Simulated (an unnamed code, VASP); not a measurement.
# Cross-check of Cu2Os (Cu-Os-Cu stack, (111) layers) between VASP and the unnamed code, part 2 of 2

Wanted: the spread between two codes on one cell, functional and k mesh. Of the first pair: The structure shown is the start of the unnamed-code relaxation below; VASP solves that cell, so the two are compared at the walk's first step.

VASP 6.6.1 and the unnamed code.

So far. Step 3 (VASP: single point, PBEsol, start cell, pair 1): The run ends at a pressure of -4.07 GPa, with forces up to 0.75 eV/Å.

## (7) VASP: single point, PBEsol, relaxed cell, pair 2

Level of this step: PBEsol; plane waves and PAW (Cu, Os) (VASP).

The same cell, functional, mesh and smearing now go to VASP, with its own data sets.

File INCAR:

```
SYSTEM = Cu2Os
PREC = Accurate
ENCUT = 520
EDIFF = 1E-06
NELM = 120
ISMEAR = 0
SIGMA = 0.1
LREAL = .FALSE.
ALGO = Normal
GGA = PS
NBANDS = 21
LASPH = .TRUE.
LORBIT = 11
LWAVE = .FALSE.
LCHARG = .FALSE.
ISIF = 2
LDIPOL = .TRUE.
IDIPOL = 3
DIPOL = 0.5 0.5 0.236
LVHAR = .TRUE.
GGA_COMPAT = .FALSE.
NELMDL = -8
KPAR = 2
```

File POSCAR:

```
Cu2Os
1.0
    2.5885497795      0.0000000000      0.0000000000
   -1.2942748897      2.2417498680      0.0000000000
    0.0000000000      0.0000000000     32.6490652006
Cu Os
2 1
Direct
    1.0000000000      0.0000000000      0.1701213932
    0.6666666666      0.3333333334      0.3023126537
    0.3333333333      0.6666666667      0.2362170234
```

File KPOINTS:

```
Automatic mesh
0
Gamma
9 9 1
0 0 0
```

PAW data sets: Cu and Os (PBE family, release 64).

Run with:

```console
> mpirun -np 2 vasp_std
```

Numbers of over 12 decimals in the logs are rounded to 6 here.

What it wrote:

```text
[banner, memory and clock lines left out]
running    2 mpi-ranks, on    1 nodes
[...]
[... a notice as in an earlier step ...]

 LDA part: xc-table for (Slater+PW92), standard interpolation
 POSCAR, INCAR and KPOINTS ok, starting setup
[...]
entering main loop
       N       E                     dE             d eps       ncg     rms          rms(c)
DAV:   1     0.233076066181E+03    0.23308E+03   -0.11623E+04   504   0.128E+03
DAV:   2     0.277171277753E+01   -0.23030E+03   -0.21108E+03   559   0.303E+02
DAV:   3    -0.197927869089E+02   -0.22564E+02   -0.20984E+02   787   0.116E+02
DAV:   4    -0.217487905752E+02   -0.19560E+01   -0.18155E+01   640   0.337E+01
[...]
DAV:  23    -0.186322712574E+02   -0.50664E-05   -0.24354E-07   392   0.973E-03    0.561E-04
DAV:  24    -0.186322781622E+02   -0.69048E-05   -0.24758E-07   348   0.241E-03    0.441E-04
DAV:  25    -0.186322791266E+02   -0.96443E-06   -0.31678E-08   377   0.171E-03
   1 F= -.18632279E+02 E0= -.18625666E+02  d E =-.132265E-01
```

Hardware: 2 MPI ranks of Intel Xeon at 2.80GHz (Skylake/Cascade Lake), shared host.

From OUTCAR (step 7):

```text
  Total        0.2017459      0.2017459      0.1750453      0.0000000     -0.0000000      0.0000000
  in kB        1.7060858      1.7060858      1.4802890      0.0000000     -0.0000000      0.0000000
  external PRESSURE =       1.6308202 kB  Pullay stress =       0.0000000 kB

 POSITION                                       TOTAL-FORCE (eV/Angst)
 -----------------------------------------------------------------------------------
      0.00000      0.00000      5.55430         0.000000      0.000000     -0.045778
      1.29427      0.74725      9.87023        -0.000000      0.000000      0.045778
     -0.00000      1.49450      7.71226        -0.000000     -0.000000      0.000000
 -----------------------------------------------------------------------------------
    total drift:                                0.000000      0.000000     -0.000087

  FREE ENERGIE OF THE ION-ELECTRON SYSTEM (eV)
  ---------------------------------------------------
  free  energy   TOTEN  =       -18.6322791266 eV

  energy  without entropy=      -18.6190526614  energy(sigma->0) =      -18.62566589

[... 1 part as in an earlier step ...]

[... 2 further parts left out ...]
[key lines of the parts left out:]
E-fermi :  -2.6612
```

The run ends at a pressure of 0.16 GPa, with forces up to 0.046 eV/Å.

## (8) Comparison

What differs besides the data sets and the points named for the pairs above, as far as they apply: the data sets hold 54 valence electrons in the unnamed code (on its PAW soft_1 files) and 30 in VASP. Total energies have different zeros and are not compared.

Forces (eV/Å; atoms numbered as in POSCAR):

```csv
atom,"unnamed code x, y, z","VASP x, y, z"
Cu1,"0.000, 0.000, -0.001","0.000, 0.000, -0.046"
Cu2,"0.000, 0.000, 0.001","0.000, 0.000, 0.046"
Os3,"0.000, 0.000, 0.000","0.000, 0.000, 0.000"
```

The forces differ by 21 meV/Å r.m.s., where the r.m.s. force is 0.001 eV/Å in the unnamed code and 0.022 eV/Å in VASP: the atoms lie near their places of rest in the unnamed code, so a percentage would say little (all taken over all components). Where the cell holds vacuum, a pressure given here is an average over it and none of the material.

## (9) the unnamed code: relaxation, PBEsol

This run makes the geometry at which the two programs are then compared.

The structure compared here is the end of the unnamed-code relaxation.

File input.yaml:

```yaml
crystal:
  lattice:
    - [2.5877170058, 0.0, 0.0]
    - [-1.2938585029, 2.2410286649, 0.0]
    - [0.0, 0.0, 32.6490652006]
  atoms:
    - { symbol: Cu, position: [0.0, 0.0, 0.1701497767] }
    - { symbol: Os, position: [0.3333333333, 0.6666666667, 0.2362170234] }
    - { symbol: Cu, position: [0.6666666667, 0.3333333333, 0.3022842702] }
  periodic: [true, true, false]
kpoints:
  mp_grid: { grid: [12, 12, 1] }
hamiltonian:
  xc: pbesol
  pseudopotentials: { kind: paw, paw: { folder: soft_1 }, xc_functional: pbe }
scf:
  occupations: { method: methfessel_paxton, width: 0.2 }
output:
  forces: true
  stress: true
  eigenvalues: true
  write_density: true
  write_potential: true
  elf: true
  volumetric_format: npy
relax:
  adjacent_minimum: "off"
  f_tol: 0.001
  max_steps: 60
  cell: { stress_2d_tol: 0.002 }
```

Run with:

```console
> dft run input.yaml --threads 4 --pin off --max-ram 12288MiB --backend cpu --events-out ev --progress --plain --runs-dir out
```

What it wrote:

```text
[...]
Crystal: 3 atoms, lattice volume = 189.337 Å³
Basis set: ecut = 420 eV, 3787 PW (Γ), exchange–correlation on 36×36×450 points (8 copies of the dense FFT grid, shifted against one another)
Bands: 33, of which v1, the nominal top of the filled ones, is band 27 counted from 1 (26 counted from 0)
Symmetry: 12 space group operations
[...]
k-points: 19 of 144
[...]
--- Relaxed structure (3 steps of the walk, 3 accepted, 1 SCFs on fresh bases) ---
[...]
cell:  # Å, volume = 189.4593 Å³
    - [2.588554, 0.0, 0.0]
    - [-1.294277, 2.241754, 0.0]
    - [0.0, 0.0, 32.6490652006]
  atoms:
    - { symbol: Cu, position: [0, 0.0, 0.170157] }
    - { symbol: Os, position: [0.333333, 0.666667, 0.236217] }
    - { symbol: Cu, position: [0.666667, 0.333333, 0.302277] }
[key lines of the parts left out:]
SCF converged after 10 iterations
Free energy (F): -24427.583752 eV
Fermi energy:    -5.338737 eV
P = ½ c Tr σ = -0.0004 N/m
```

It took 9.6 s on 4 threads of Arm Neoverse V2, shared host; peak memory 0.57 GiB.

## (10) VASP: single point, PBEsol, relaxed cell, pair 3

The same cell, functional, mesh and smearing now go to VASP, with its own data sets.

INCAR: that of step 7 with these lines changed.

```diff
@@ -5,4 +5,4 @@
 NELM = 120
-ISMEAR = 0
-SIGMA = 0.1
+ISMEAR = 1
+SIGMA = 0.2
 LREAL = .FALSE.
```

File POSCAR:

```
Cu2Os
1.0
    2.5885542713      0.0000000000      0.0000000000
   -1.2942771357      2.2417537581      0.0000000000
    0.0000000000      0.0000000000     32.6490652006
Cu Os
2 1
Direct
    1.0000000000      0.0000000000      0.1701572757
    0.6666666666      0.3333333334      0.3022767711
    0.3333333333      0.6666666667      0.2362170234
```

File KPOINTS:

```
Automatic mesh
0
Gamma
12 12 1
0 0 0
```

Run with:

```console
> mpirun -np 2 vasp_std
```

What it wrote:

```text
[... set-up lines as in an earlier step ...]
 entering main loop
       N       E                     dE             d eps       ncg     rms          rms(c)
DAV:   1     0.234764169680E+03    0.23476E+03   -0.11586E+04   798   0.129E+03
DAV:   2     0.413451244612E+01   -0.23063E+03   -0.21224E+03   866   0.304E+02
DAV:   3    -0.195494960062E+02   -0.23684E+02   -0.22037E+02  1258   0.117E+02
DAV:   4    -0.217155884712E+02   -0.21661E+01   -0.20663E+01  1055   0.334E+01
[...]
DAV:  25    -0.185854979953E+02   -0.31792E-05   -0.25981E-07   575   0.112E-02    0.408E-04
DAV:  26    -0.185854990778E+02   -0.10825E-05   -0.70491E-08   584   0.271E-03    0.705E-04
DAV:  27    -0.185854997684E+02   -0.69060E-06   -0.25346E-08   499   0.112E-03
   1 F= -.18585500E+02 E0= -.18583374E+02  d E =-.637693E-02
```

OUTCAR, selected parts (step 10):

```text
  Total        0.1995949      0.1995949      0.1591877     -0.0000000      0.0000000      0.0000000
  in kB        1.6878900      1.6878900      1.3461828     -0.0000000      0.0000000      0.0000000
  external PRESSURE =       1.5739876 kB  Pullay stress =       0.0000000 kB

 POSITION                                       TOTAL-FORCE (eV/Angst)
 -----------------------------------------------------------------------------------
      0.00000      0.00000      5.55548         0.000000      0.000000     -0.044366
      1.29428      0.74725      9.86905        -0.000000     -0.000000      0.044366
     -0.00000      1.49450      7.71226         0.000000      0.000000      0.000000
 -----------------------------------------------------------------------------------
    total drift:                                0.000000      0.000000     -0.000059

  FREE ENERGIE OF THE ION-ELECTRON SYSTEM (eV)
  ---------------------------------------------------
  free  energy   TOTEN  =       -18.5854997684 eV

  energy  without entropy=      -18.5791228397  energy(sigma->0) =      -18.58337413

[... 3 further parts left out ...]
[key lines of the parts left out:]
E-fermi :  -2.6432
```

The run ends at a pressure of 0.16 GPa, with forces up to 0.044 eV/Å.

## (11) Comparison

What differs besides the data sets and the points named for the pairs above, as far as they apply: the data sets hold 54 valence electrons in the unnamed code (on its PAW soft_1 files) and 30 in VASP. Total energies have different zeros and are not compared.

Forces (eV/Å; atoms numbered as in POSCAR):

```csv
atom,"unnamed code x, y, z","VASP x, y, z"
Cu1,"0.000, 0.000, 0.001","0.000, 0.000, -0.044"
Cu2,"0.000, 0.000, -0.001","0.000, 0.000, 0.044"
Os3,"0.000, 0.000, 0.000","0.000, 0.000, 0.000"
```

The forces differ by 21 meV/Å r.m.s., where the r.m.s. force is 0.000 eV/Å in the unnamed code and 0.021 eV/Å in VASP: the atoms lie near their places of rest in the unnamed code, so a percentage would say little (all taken over all components). Where the cell holds vacuum, a pressure given here is an average over it and none of the material.

## (12) Results

```yaml
r_m_s_force_difference_single_point_pbesol_start_cell_pair_1: 3.4 % of the r.m.s. force
r_m_s_force_difference_single_point_pbesol_relaxed_cell_pair_2: 21 meV/Å
r_m_s_force_difference_single_point_pbesol_relaxed_cell_pair_3: 21 meV/Å
```

What this shows: The r.m.s. force difference is 21 meV/Å (single point, PBEsol, relaxed cell, pair 3), beyond the 12 meV/Å picked in this series as the mark of a large difference. The data sets hold unlike numbers of valence electrons (54 in the unnamed code and 30 in VASP), so part of the differences may come from the potentials. Single point, PBEsol, start cell, pair 1, VASP with the data sets Cu_sv_GW and Os_sv_GW and a cutoff of 610 eV: r.m.s. force difference goes from 12 to 0.99 meV/Å. What causes the difference of the single point, PBEsol, relaxed cell, pair 2 pair stays open here. What causes the difference of the single point, PBEsol, relaxed cell, pair 3 pair stays open here. 1 further pair of this series is not shown here. Such differences can come from data sets, numerical settings and the points named under the comparisons, not from the functional's error against experiment.

[Lines on the potential files, build, host, timing and source positions are cut from VASP's logs without a mark.]

[Logs are printed without paths, hosts, clocks, repeated set-up lines and the standing remarks that a program may print on its own settings, such as how far it seeks lower states.]

[Hosts, paths, dates, database ids (printed as entryN), source tags and the programs' standing remarks are cut or masked in the printed files.]

[VASP runs that did not converge can be left out without a line of their own.]
